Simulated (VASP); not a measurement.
A run of VASP 6.6.1 is set up as follows.

The input INCAR:

```
SYSTEM = TlGa
PREC = Accurate
ENCUT = 500
EDIFF = 1E-6
ISMEAR = 0
SIGMA = 0.01
LREAL = .FALSE.
LASPH = .TRUE.
NELM = 100
ALGO = All
ISIF = 2
LWAVE = .FALSE.
LCHARG = .FALSE.
LNONCOLLINEAR = .TRUE.
MAGMOM = 0 0 0 0 0 0
LORBIT = 11
LSORBIT = .TRUE.
GGA_COMPAT = .FALSE.
GGA = CX
LUSE_VDW = .TRUE.
AGGAC = 0.0
NBANDS = 7
NELMIN = 4
```

The input KPOINTS:

```
Automatic mesh
0
G
  6 6 6
  0 0 0
```

POSCAR

```
TlGa
1.0
    0.0000000000      3.0248848800      3.0248848800
    3.0248848800      0.0000000000      3.0248848800
    3.0248848800      3.0248848800      0.0000000000
Tl Ga
1 1
Direct
    0.0000000000      0.0000000000      0.0000000000
    0.5000000000      0.5000000000      0.5000000000
```

Potentials or basis: VASP PAW PBE potentials, release 64 (Tl, Ga).

Launch:

```sh
$ cat potpaw_PBE.64/Tl/POTCAR potpaw_PBE.64/Ga/POTCAR > POTCAR
$ mpirun -np 1 vasp_ncl > vasp.out
```

Predict the pressure.

-1.2 GPa.

Caveat: the PAW data sets were made with another functional, which shifts forces and pressure a little.

The vdW-DF-cx single point with spin-orbit coupling behind this (2 atoms in its input) took 2.6 min of wall time on one MPI rank of Intel Xeon 6975P-C (Granite Rapids). The host was shared with other jobs.
